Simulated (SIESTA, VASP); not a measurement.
An input for SIESTA (GGA PBE, numerical atomic orbitals DZP, PseudoDojo PBE standard norm-conserving potentials (rewritten from UPF to PSML)):

```
# files in the folder: Fe.psml S.psml (PseudoDojo PBE standard)
SystemName  FeS2
SystemLabel FeS2

NumberOfAtoms                6
NumberOfSpecies              2
%block ChemicalSpeciesLabel
  1 26 Fe
  2 16 S
%endblock ChemicalSpeciesLabel
LatticeConstant              1.0 Ang
%block LatticeVectors
     4.337108000    0.000000000    0.000000000
     0.000000000    5.288599000    0.000000000
     0.000000000    0.000000000    3.310146000
%endblock LatticeVectors
AtomicCoordinatesFormat      Ang
%block AtomicCoordinatesAndAtomicSpecies
     2.168554000    2.644299500    1.655073000  1
     0.000000000    0.000000000    0.000000000  1
     1.299354186    4.644341870    1.655073000  2
     3.037753814    0.644257130    1.655073000  2
     3.467908186    3.288556630    0.000000000  2
     0.869199814    2.000042370    0.000000000  2
%endblock AtomicCoordinatesAndAtomicSpecies

XC.functional                GGA
XC.authors                   PBE
PAO.BasisSize                DZP
PAO.EnergyShift              0.01 Ry
MeshCutoff                   350 Ry
%block kgrid.MonkhorstPack
    4   0   0  0.0
    0   3   0  0.0
    0   0   5  0.0
%endblock kgrid.MonkhorstPack
OccupationFunction           FD
ElectronicTemperature        10.0 meV

MaxSCFIterations             150
SCF.Mixer.Method             Pulay
SCF.Mixer.Weight             0.1
SCF.Mixer.History            8
SCF.DM.Tolerance             1.0E-05
Diag.ParallelOverK           true
WriteForces                  true
Charge.Mulliken              end
```

**Question.** Translate it to VASP.

**Answer.** One set of files that does it:

POSCAR:
```
FeS2
10.5771980
  0.4100431891   0.0000000000   0.0000000000
  0.0000000000   0.5000000000   0.0000000000
  0.0000000000   0.0000000000   0.3129511237
Fe S
2 4
direct
  0.5000000000   0.5000000000   0.5000000000
  0.0000000000   0.0000000000   0.0000000000
  0.2995900000   0.8781800000   0.5000000000
  0.7004100000   0.1218200000   0.5000000000
  0.7995900000   0.6218200000   0.0000000000
  0.2004100000   0.3781800000   0.0000000000
```

### KPOINTS
```
Automatic
0
G
 4 3 5
```

INCAR:
```
SYSTEM = FeS2
PREC = Accurate
ENCUT = 300
EDIFF = 1E-6
NELM = 100
ALGO = Normal
LREAL = .FALSE.
LASPH = .TRUE.
ISMEAR = -1
SIGMA = 0.01
GGA = PE
LMAXMIX = 4
LWAVE = .FALSE.
LCHARG = .FALSE.
ISIF = 2
```

POTCAR, in this order: Fe S (PBE.64 set). Program: vasp_std.

Both are inputs of real runs that ended normally. What can't carry over is the choice of potentials or basis and its cut-off, and each code's defaults.

The structure comes from a computed database's FeS2 entry (Pnnm); how it stands against other phases isn't given here. The cell was not relaxed at this level, and its volume differs by -5.9 % from the start's.
